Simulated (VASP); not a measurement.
These are AM05 GGA, VASP's PBE PAW potentials (set 64) (plane waves; VASP) values and carry that method's errors.

The input files of a VASP run:

File KPOINTS:
```
k-points along high-symmetry lines
15
Line-mode
Reciprocal
  0.000000   0.000000   0.000000 ! GAMMA
  0.500000   0.000000   0.500000 ! X

  0.500000   0.000000   0.500000 ! X
  0.625000   0.250000   0.625000 ! U

  0.375000   0.375000   0.750000 ! K
  0.000000   0.000000   0.000000 ! GAMMA

  0.000000   0.000000   0.000000 ! GAMMA
  0.500000   0.500000   0.500000 ! L

  0.500000   0.500000   0.500000 ! L
  0.500000   0.250000   0.750000 ! W

  0.500000   0.250000   0.750000 ! W
  0.500000   0.000000   0.500000 ! X
```

### POSCAR
```
NbC
3.1401390
  0.0000000000   0.7071068673   0.7071068673
  0.7071068673   0.0000000000   0.7071068673
  0.7071068673   0.7071068673   0.0000000000
Nb C
1 1
Cart
  0.0000000000   0.0000000000   0.0000000000
  0.7071068673   0.7071068673   0.7071068673
```

### INCAR
```
ALGO = Normal
EDIFF = 1E-7
ENCUT = 520
GGA = AM
ICHARG = 11
ISMEAR = 0
LASPH = T
LCHARG = F
LMAXMIX = 4
LORBIT = 11
LREAL = F
LWAVE = F
NELM = 100
PREC = Accurate
SIGMA = 0.05
SYSTEM = NbC
```

POTCAR, in this order: Nb_sv C (PBE.64 set). Program: vasp_std. Read from the step before: CHGCAR.

What VASP printed:

### OUTCAR
```
 ion  position               nearest neighbor table
   1  0.000  0.000  0.000-   2 2.22   2 2.22   2 2.22   2 2.22   2 2.22   2 2.22
   2  0.500  0.500  0.500-   1 2.22   1 2.22   1 2.22   1 2.22   1 2.22   1 2.22
  LATTYP: Found a face centered cubic cell.
 ALAT       =     4.4408277024
 Subroutine PRICEL returns:
 Original cell was already a primitive cell.
 Subroutine GETGRP returns: Found 48 space group operations
The static configuration has the point symmetry O_h .
The dynamic configuration has the point symmetry O_h .
 Subroutine INISYM returns: Found 48 space group operations
   k-points           NKPTS =     90   k-points in BZ     NKDIM =     90   number of bands    NBANDS=     12
   number of dos      NEDOS =    301   number of ions     NIONS =      2
   total plane-waves  NPLWV =  13824
   dimension x,y,z NGX =    24 NGY =   24 NGZ =   24
   dimension x,y,z NGXF=    48 NGYF=   48 NGZF=   48
   ions per type =               1   1
   PREC   = accura    normal or accurate (medium, high low for compatibility)
   ISTART =      0    job   : 0-new  1-cont  2-samecut
   ICHARG =     11    charge: 1-file 2-atom 10-const
   ISPIN  =      1    spin polarized calculation?
   LNONCOLLINEAR =      F non collinear calculations
   LSORBIT =      F    spin-orbit coupling
   INIWAV =      1    electr: 0-lowe 1-rand  2-diag
   ENCUT  =  520.0 eV  38.22 Ry    6.18 a.u.   5.84  5.84  5.84*2*pi/ulx,y,z
   NELM   =    100;   NELMIN=  2; NELMDL= -5     # of ELM steps
   EDIFF  = 0.1E-06   stopping-criterion for ELM
   LREAL  =      F    real-space projection
   NLSPLINE    = F    spline interpolate recip. space projectors
   LMAXMIX     =    4 max onsite mixed and CHGCAR
   VOSKOWN=      0    Vosko Wilk Nusair interpolation
   EDIFFG = 0.1E-05   stopping-criterion for IOM
   NSW    =      0    number of steps for IOM
   NBLOCK =      1;   KBLOCK =      1    inner block; outer block
   IBRION =     -1    ionic relax: 0-MD 1-quasi-New 2-CG
   NFREE  =      0    steps in history (QN), initial steepest desc. (CG)
   ISIF   =      2    stress and relaxation
   ISYM   =      2    0-nonsym 1-usesym 2-fastsym
   TEIN   =    0.0    initial temperature
   TEBEG  =    0.0;   TEEND  =   0.0 temperature during run
...
```

**OSZICAR**
```
       N       E                     dE             d eps       ncg     rms          rms(c)
DAV:   1     0.153253349986E+03    0.15325E+03   -0.94461E+03  2168   0.142E+03
DAV:   2    -0.101524185642E+02   -0.16341E+03   -0.15744E+03  2500   0.498E+02
DAV:   3    -0.179626647887E+02   -0.78102E+01   -0.72277E+01  3064   0.885E+01
DAV:   4    -0.185272658384E+02   -0.56460E+00   -0.54231E+00  3344   0.218E+01
DAV:   5    -0.185498356392E+02   -0.22570E-01   -0.22496E-01  3200   0.361E+00
DAV:   6    -0.185506985202E+02   -0.86288E-03   -0.86186E-03  3344   0.531E-01
DAV:   7    -0.185507115042E+02   -0.12984E-04   -0.12983E-04  3052   0.550E-02
DAV:   8    -0.185507122527E+02   -0.74848E-06   -0.74890E-06  2872   0.826E-03
DAV:   9    -0.185507122904E+02   -0.37731E-07   -0.36583E-07  2020   0.186E-03
   1 F= -.18550712E+02 E0= -.18550202E+02  d E =-.101996E-02
```

**OUTCAR**
```
 val. band max:       12.0920017477   @ k =   0.1429   0.1429   0.1429

 cond. band min:      12.1673771907   @ k =   0.5000   0.1071   0.6071



 k-point     1 :       0.0000    0.0000    0.0000
  band No.  band energies     occupation
      1     -42.8180      2.00000
      2     -18.5618      2.00000
      3     -18.5618      2.00000
      4     -18.5618      2.00000
      5      -0.7721      2.00000
      6      11.3803      2.00000
      7      11.3803      2.00000
      8      11.3803      2.00000
      9      12.5339      0.00000
     10      12.5339      0.00000
     11      12.5339      0.00000
     12      13.1104      0.00000

 k-point     2 :       0.0357    0.0000    0.0357
  band No.  band energies     occupation
      1     -42.8160      2.00000
      2     -18.5732      2.00000
      3     -18.5657      2.00000
      4     -18.5657      2.00000
      5      -0.7267      2.00000
      6      11.2722      2.00000
      7      11.2722      2.00000
      8      11.3245      2.00000
      9      11.7135      2.00000
     10      12.7035      0.00000
     11      12.7035      0.00000
     12      13.1285      0.00000

 k-point     3 :       0.0714    0.0000    0.0714
  band No.  band energies     occupation
      1     -42.8102      2.00000
      2     -18.6069      2.00000
      3     -18.5774      2.00000
      4     -18.5774      2.00000
      5      -0.5945      2.00000
      6      10.7015      2.00000
      7      11.0598      2.00000
      8      11.0598      2.00000
      9      11.1647      2.00000
     10      13.0970      0.00000
     11      13.0970      0.00000
     12      13.1820      0.00000

 k-point     4 :       0.1071    0.0000    0.1071
  band No.  band energies     occupation
      1     -42.8009      2.00000
      2     -18.6605      2.00000
      3     -18.5962      2.00000
      4     -18.5962      2.00000
      5      -0.3859      2.00000
      6       9.7499      2.00000
      7      10.8569      2.00000
...
```

The density is held fixed in this step, so its total energy and stress have no physical meaning.

The compound is NbC in the rock salt structure. It was relaxed first. The electron count is odd and the run is not spin-polarised, which forces a metal.
